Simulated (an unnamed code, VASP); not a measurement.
# Cross-check of InCu14 (Cu(110)-(3x1)-In surface alloy) between VASP and the unnamed code

Aim: how closely do two programs agree when they are given the same cell, functional and k mesh? The cell is taken from a series of runs on this material, whose earlier steps may have relaxed, scaled, displaced or heated it; both programs get it as it stands.

Main program and level: unnamed code; plane waves, with VASP 6.6.1 beside it; PBEsol.

## Step 1: Starting point

The cell holds 15 atoms: 14 Cu and 1 In. Its edges and angles: a = 3.610 Å, b = 7.658 Å, c = 22.565 Å, α = 90.0°, β = 90.0°, γ = 90.0°. Vacuum lies along c.

## Step 2: VASP: single point, PBEsol

With cell and atoms fixed, the geometry can't cause a difference; cores, projectors, grids and the points listed under the comparison can.

Lines of VASP's logs that name or quote its potential files are left out.

Input file INCAR:

```
SYSTEM = InCu14
PREC = Accurate
ENCUT = 520
EDIFF = 1E-06
NELM = 120
ISMEAR = -1
SIGMA = 0.05
LREAL = .FALSE.
ALGO = Normal
GGA = PS
NBANDS = 103
LASPH = .TRUE.
LORBIT = 11
LWAVE = .FALSE.
LCHARG = .FALSE.
ISIF = 2
LDIPOL = .TRUE.
IDIPOL = 3
DIPOL = 0.5 0.5 0.488
LVHAR = .TRUE.
GGA_COMPAT = .FALSE.
NELMDL = -8
KPAR = 4
```

Input file POSCAR:

```
InCu14
1.0
    3.6100000000      0.0000000000      0.0000000000
    0.0000000000      7.6579664403      0.0000000000
    0.0000000000      0.0000000000     22.5653109602
Cu In
14 1
Direct
    0.0000000000      0.0000000017      0.3766843725
    0.0000000000      0.3333333317      0.3766843725
    0.0000000000      0.6666666667      0.3766843725
    0.5000000000      0.1666666667      0.4332458683
    0.5000000000      0.5000000017      0.4332458683
    0.5000000000      0.8333333317      0.4332458683
    0.0000000000      0.0008772374      0.4859348538
    0.0000000000      0.3324560959      0.4859348538
    0.0000000000      0.6666666667      0.4867011038
    0.5000000000      0.1666666667      0.5436617862
    0.5000000000      0.4950851691      0.5432969338
    0.5000000000      0.8382481642      0.5432969338
    0.0000000000      0.0064930181      0.5937561282
    0.0000000000      0.3268403152      0.5937561282
    0.0000000000      0.6666666667      0.6114928975
```

Input file KPOINTS:

```
Automatic mesh
0
Gamma
16 8 1
0 0 0
```

The projector-augmented-wave data sets are Cu and In_d (PBE family, release 64).

Launch:

```
> mpirun -np 4 vasp_std
```

Numbers of over 12 decimals in the logs are rounded to 6 here.

Log:

```text
[banner, memory and clock lines left out]
running    4 mpi-ranks, on    1 nodes
 distrk:  each k-point on    1 cores,    4 groups
 distr:  one band on    1 cores,    1 groups

 POSCAR found type information on POSCAR CuIn
 POSCAR found :  2 types and      15 ions
|                                                                             |
|               ----> ADVICE to this user running VASP <----                  |
|                                                                             |
|     You enforced a specific xc type in the INCAR file but a different       |
|     [... a line on the potential file left out ...]
|     I HOPE YOU KNOW WHAT YOU ARE DOING!                                     |
|                                                                             |

 LDA part: xc-table for (Slater+PW92), standard interpolation
 POSCAR, INCAR and KPOINTS ok, starting setup
 FFT: planning ... GRIDC
 FFT: planning ... GRID_SOFT
 FFT: planning ... GRID
 WAVECAR not read
 entering main loop
       N       E                     dE             d eps       ncg     rms          rms(c)
DAV:   1     0.154096847701E+04    0.15410E+04   -0.69661E+04  9278   0.185E+03
DAV:   2     0.123373816632E+03   -0.14176E+04   -0.13738E+04  9270   0.426E+02
DAV:   3    -0.612586058296E+02   -0.18463E+03   -0.17390E+03  9659   0.209E+02
DAV:   4    -0.708507882094E+02   -0.95922E+01   -0.94103E+01 10300   0.627E+01
DAV:   5    -0.711732553581E+02   -0.32247E+00   -0.32177E+00 11957   0.936E+00
DAV:   6    -0.711876285643E+02   -0.14373E-01   -0.14372E-01 14952   0.160E+00
DAV:   7    -0.711880320305E+02   -0.40347E-03   -0.40346E-03 14421   0.244E-01
DAV:   8    -0.711880561054E+02   -0.24075E-04   -0.24075E-04 15878   0.514E-02    0.303E+01
DAV:   9    -0.651746417046E+02    0.60134E+01   -0.16499E+02 11142   0.138E+02    0.170E+01
DAV:  10    -0.575872086749E+02    0.75874E+01   -0.39602E+01 10937   0.105E+02    0.610E+00
DAV:  11    -0.574808655441E+02    0.10634E+00   -0.11686E+01 12654   0.616E+01    0.252E+00
DAV:  12    -0.576191518988E+02   -0.13829E+00   -0.36780E+00 11554   0.330E+01    0.310E+00
DAV:  13    -0.576021352664E+02    0.17017E-01   -0.13876E+00 10848   0.212E+01    0.227E+00
DAV:  14    -0.575316963277E+02    0.70439E-01   -0.46426E-01 11926   0.853E+00    0.496E-01
[...]
DAV:  28    -0.575332825672E+02   -0.22891E-04   -0.19370E-06  6217   0.223E-02    0.192E-03
DAV:  29    -0.575332940669E+02   -0.11500E-04   -0.16377E-06  6430   0.119E-02    0.887E-04
DAV:  30    -0.575333004428E+02   -0.63759E-05   -0.60804E-07  6316   0.819E-03    0.127E-03
DAV:  31    -0.575333040947E+02   -0.36520E-05   -0.25758E-07  6028   0.800E-03    0.100E-03
DAV:  32    -0.575333101468E+02   -0.60521E-05   -0.30270E-07  6166   0.739E-03    0.107E-03
DAV:  33    -0.575333138007E+02   -0.36538E-05   -0.34197E-07  6154   0.686E-03    0.659E-04
DAV:  34    -0.575333173064E+02   -0.35057E-05   -0.19053E-07  5809   0.333E-03    0.471E-04
DAV:  35    -0.575333182099E+02   -0.90352E-06   -0.68471E-08  5981   0.334E-03
   1 F= -.57533318E+02 E0= -.57512571E+02  d E =-.414934E-01
```

Hardware: 4 MPI ranks of Intel Xeon Platinum 8488C (Sapphire Rapids), shared host.

OUTCAR, selected parts (step 2):

```text
ion  position               nearest neighbor table
   1  0.000  0.000  0.377-   7 2.47   2 2.55   4 2.55   4 2.55   3 2.55   6 2.55   6 2.55
   2  0.000  0.333  0.377-   8 2.47   1 2.55   4 2.55   4 2.55   3 2.55   5 2.55   5 2.55
   3  0.000  0.667  0.377-   9 2.48   6 2.55   6 2.55   5 2.55   5 2.55   1 2.55   2 2.55
   4  0.500  0.167  0.433-  10 2.49   8 2.51   8 2.51   7 2.51   7 2.51   2 2.55   2 2.55   1 2.55
                             1 2.55   5 2.55   6 2.55
   5  0.500  0.500  0.433-  11 2.48   8 2.51   8 2.51   9 2.52   9 2.52   6 2.55   3 2.55   3 2.55
                             4 2.55   2 2.55   2 2.55
   6  0.500  0.833  0.433-  12 2.48   7 2.51   7 2.51   9 2.52   9 2.52   5 2.55   3 2.55   3 2.55
                             4 2.55   1 2.55   1 2.55
   7  0.000  0.001  0.486-  13 2.43   1 2.47   4 2.51   4 2.51   6 2.51   6 2.51   8 2.54  12 2.55
                            12 2.55   9 2.56  10 2.56  10 2.56
   8  0.000  0.332  0.486-  14 2.43   2 2.47   4 2.51   4 2.51   5 2.51   5 2.51   7 2.54  11 2.55
                            11 2.55   9 2.56  10 2.56  10 2.56
   9  0.000  0.667  0.487-   3 2.48   6 2.52   6 2.52   5 2.52   5 2.52   7 2.56   8 2.56  12 2.57
                            12 2.57  11 2.57  11 2.57  15 2.82
  10  0.500  0.167  0.544-  14 2.46  14 2.46  13 2.46  13 2.46   4 2.49  11 2.52  12 2.52   8 2.56
                             8 2.56   7 2.56   7 2.56
  11  0.500  0.495  0.543-   5 2.48  14 2.49  14 2.49  10 2.52   8 2.55   8 2.55   9 2.57   9 2.57
                            12 2.63  15 2.71  15 2.71
  12  0.500  0.838  0.543-   6 2.48  13 2.49  13 2.49  10 2.52   7 2.55   7 2.55   9 2.57   9 2.57
                            11 2.63  15 2.71  15 2.71
  13  0.000  0.006  0.594-   7 2.43  14 2.45  10 2.46  10 2.46  12 2.49  12 2.49  15 2.63
  14  0.000  0.327  0.594-   8 2.43  13 2.45  10 2.46  10 2.46  11 2.49  11 2.49  15 2.63
  15  0.000  0.667  0.611-  13 2.63  14 2.63  12 2.71  12 2.71  11 2.71  11 2.71   9 2.82

  LATTYP: Found a simple orthorhombic cell.
 ALAT       =     3.6100000000
 B/A-ratio  =     2.1213203436
 C/A-ratio  =     6.2507786593

 Subroutine GETGRP returns: Found  4 space group operations
 (whereof  2 operations were pure point group operations)

The static configuration has the point symmetry C_1h.
 The point group associated with its full space group is C_2v.

 Found     45 irreducible k-points:

   k-points           NKPTS =     45   k-points in BZ     NKDIM =     45   number of bands    NBANDS=    103

   dimension x,y,z NGX =    28 NGY =   60 NGZ =  168
   dimension x,y,z NGXF=    56 NGYF=  120 NGZF=  336

   ENCUT  =  520.0 eV  38.22 Ry    6.18 a.u.   6.71 14.24 41.96*2*pi/ulx,y,z

   NELECT =     167.0000    total number of electrons

 k-points in reciprocal lattice and weights: Automatic mesh
   0.00000000  0.00000000  0.00000000       0.008
   0.06250000  0.00000000  0.00000000       0.016
   0.12500000  0.00000000  0.00000000       0.016
   0.18750000  0.00000000  0.00000000       0.016
   0.25000000  0.00000000  0.00000000       0.016
   0.31250000  0.00000000  0.00000000       0.016
   0.37500000  0.00000000  0.00000000       0.016
   0.43750000  0.00000000  0.00000000       0.016
   0.50000000  0.00000000  0.00000000       0.008
[...]
0.43750000  0.50000000  0.00000000       0.016
   0.50000000  0.50000000  0.00000000       0.008

 dipolmoment           0.000000      0.000000     -0.014068 electrons x Angstroem

 average (electrostatic) potential at core
       1 -71.1668       2 -71.1668       3 -71.2272       4 -71.6330       5 -71.6534
       6 -71.6534       7 -71.7065       8 -71.7065       9 -71.7703      10 -71.7161
      11 -71.8764      12 -71.8764      13 -71.4576      14 -71.4576      15-101.5709

 E-fermi :  -0.6516

 k-point     1 :       0.0000    0.0000    0.0000
  band No.  band energies     occupation
    ...
     80      -2.1891      2.00000
     81      -2.1842      2.00000
     82      -2.1106      2.00000
     83      -1.0682      1.99952
     84      -0.9127      1.98926
     85      -0.4419      0.02972
     86       1.2609      0.00000
     87       1.6253      0.00000
     88       1.7095      0.00000
     89       2.1388      0.00000
    ...

 k-point     2 :       0.0625    0.0000    0.0000
  band No.  band energies     occupation
    ...
     80      -2.1826      2.00000
     81      -2.1505      2.00000
     82      -2.1170      2.00000
     83      -1.0173      1.99867
     84      -0.8401      1.95491
     85      -0.3955      0.01184
     86       1.2835      0.00000
     87       1.3043      0.00000
     88       1.7644      0.00000
     89       2.1811      0.00000
    ...

 k-point     3 :       0.1250    0.0000    0.0000
  band No.  band energies     occupation
    ...
     80      -2.1645      2.00000
     81      -2.1330      2.00000
     82      -2.0853      2.00000
     83      -0.8868      1.98203
     84      -0.6390      0.87466
     85      -0.2558      0.00073
     86       0.5124      0.00000
     87       1.4128      0.00000
     88       1.9197      0.00000
     89       2.2910      0.00000
    ...

  Total       -6.6514956     -5.8746476     -1.1826634      0.0000000      0.0000000      0.0000000
  in kB      -17.0831482    -15.0879563     -3.0374544      0.0000000      0.0000000      0.0000000
  external PRESSURE =     -11.7361863 kB  Pullay stress =       0.0000000 kB

  energy-cutoff  :      520.00
  volume of cell :      623.82
      direct lattice vectors                 reciprocal lattice vectors
     3.610000000  0.000000000  0.000000000     0.277008310  0.000000000  0.000000000
     0.000000000  7.657966440  0.000000000     0.000000000  0.130582970  0.000000000
     0.000000000  0.000000000 22.565310960     0.000000000  0.000000000  0.044315809

 POSITION                                       TOTAL-FORCE (eV/Angst)
 -----------------------------------------------------------------------------------
      0.00000      0.00000      8.50000         0.000000      0.029863      0.489327
      0.00000      2.55266      8.50000         0.000000     -0.029863      0.489327
      0.00000      5.10531      8.50000         0.000000      0.000000      0.545402
      1.80500      1.27633      9.77633         0.000000      0.000000     -0.671159
      1.80500      3.82898      9.77633         0.000000      0.007609     -0.531061
      1.80500      6.38164      9.77633         0.000000     -0.007609     -0.531061
      0.00000      0.00672     10.96527         0.000000     -0.012454     -0.019287
      0.00000      2.54594     10.96527         0.000000      0.012454     -0.019287
      0.00000      5.10531     10.98256         0.000000      0.000000      0.006261
      1.80500      1.27633     12.26790         0.000000      0.000000      0.015971
      1.80500      3.79135     12.25966         0.000000     -0.019659     -0.000119
      1.80500      6.41928     12.25966         0.000000      0.019659     -0.000119
      0.00000      0.04972     13.39829         0.000000     -0.006563      0.064135
      0.00000      2.50293     13.39829         0.000000      0.006563      0.064135
      0.00000      5.10531     13.79853         0.000000      0.000000      0.097536
 -----------------------------------------------------------------------------------
    total drift:                                0.000000      0.000000      0.002548

  FREE ENERGIE OF THE ION-ELECTRON SYSTEM (eV)
  ---------------------------------------------------
  free  energy   TOTEN  =       -57.5333182099 eV

  energy  without entropy=      -57.4918247619  energy(sigma->0) =      -57.51257149

 vacuum level on the upper side and lower side of the slab         3.559         3.651

 total charge
# of ion       s       p       d       tot
------------------------------------------
    1        0.443   0.234   9.219   9.896
    2        0.443   0.234   9.219   9.896
    3        0.441   0.231   9.221   9.892
    4        0.456   0.381   9.168  10.005
    5        0.454   0.379   9.168  10.002
    6        0.454   0.379   9.168  10.002
    7        0.461   0.410   9.181  10.052
    8        0.461   0.410   9.181  10.052
    9        0.453   0.390   9.179  10.022
   10        0.468   0.406   9.165  10.038
   11        0.460   0.387   9.173  10.020
   12        0.460   0.387   9.173  10.020
   13        0.472   0.293   9.209   9.973
   14        0.472   0.293   9.209   9.973
   15        0.954   0.627   9.865  11.446
--------------------------------------------------
tot          7.351   5.440 138.498 151.289

[... 3 further parts left out ...]
```

(Continued in part 2 of 2.)

[Lines on the potential files, build, host, timing and source positions are cut from VASP's logs without a mark.]

[Logs are printed without paths, hosts, clocks, repeated set-up lines and the standing remarks that a program may print on its own settings, such as how far it seeks lower states.]

[Hosts, paths, dates, database ids (printed as entryN), source tags and the programs' standing remarks are cut or masked in the printed files.]

[VASP runs that did not converge can be left out without a line of their own.]
